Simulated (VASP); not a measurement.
Data:

```xyz
6
Lattice="-3.3393 4.7316 2.9434 3.3393 -4.7316 2.9434 3.3393 4.7316 -2.9434" Properties=species:S:1:pos:R:3 pbc="T T T"
Si     3.3393     4.7316     1.4717
Si     3.3393     4.7316    -1.4717
Se     1.2691    -1.1995     2.9434
Se     2.0702     5.9311     0.0000
Se     1.2691     1.1995     0.0000
Se     2.0702     3.5321     2.9434
```

These are r2SCAN meta-GGA, VASP's PBE PAW potentials (set 64) (plane waves; VASP) values and carry that method's errors. Settings: 400 eV cut-off, 6×6×6 Γ-centred mesh, tetrahedra with Blöchl corrections, potentials Si Se.

The path is coarsely sampled, so an indirect gap can come out somewhat too large.

**Question.** Give the energies of bands 6 to 19 at the high-symmetry points, in eV from the valence-band maximum.

**Answer.** 
| band | Γ | X | F0 | Λ0 | R | W | S | T |
|---|---|---|---|---|---|---|---|---|
| 6 | -6.41 | -6.05 | -6.07 | -6.40 | -6.72 | -6.71 | -6.71 | -6.21 |
| 7 | -5.08 | -4.43 | -4.59 | -4.39 | -4.48 | -4.52 | -4.49 | -4.79 |
| 8 | -3.94 | -3.58 | -3.66 | -4.32 | -4.48 | -4.52 | -4.49 | -3.96 |
| 9 | -3.89 | -3.27 | -3.39 | -3.97 | -3.53 | -3.58 | -3.53 | -3.41 |
| 10 | -3.04 | -2.45 | -2.55 | -2.60 | -3.53 | -3.58 | -3.53 | -3.00 |
| 11 | -2.90 | -2.24 | -2.38 | -2.17 | -2.11 | -1.96 | -2.10 | -2.35 |
| 12 | -1.49 | -2.12 | -2.15 | -2.06 | -2.11 | -1.96 | -2.10 | -2.07 |
| 13 | -1.46 | -2.02 | -1.92 | -1.62 | -0.80 | -0.89 | -1.16 | -1.79 |
| 14 | -0.81 | -2.02 | -1.85 | -0.98 | -0.80 | -0.89 | -1.16 | -1.44 |
| 15 | -0.56 | -1.54 | -1.22 | -0.95 | -0.78 | -0.76 | -0.60 | -0.80 |
| 16 | -0.44 | -0.01 | 0.00 | -0.41 | -0.78 | -0.76 | -0.60 | -0.09 |
| 17 | 3.49 | 2.30 | 2.58 | 2.54 | 2.92 | 3.00 | 3.00 | 3.27 |
| 18 | 3.60 | 3.98 | 3.88 | 2.96 | 2.92 | 3.00 | 3.00 | 4.27 |
| 19 | 3.87 | 4.26 | 4.55 | 4.11 | 4.48 | 4.22 | 4.68 | 4.44 |

The gap is indirect, 2.30 eV, from the valence maximum at X-F0 at 0.75 to the conduction minimum at X.

The structure comes from a computed database's SiSe2 entry (Ibam); how it stands against other phases isn't given here. It was relaxed first.
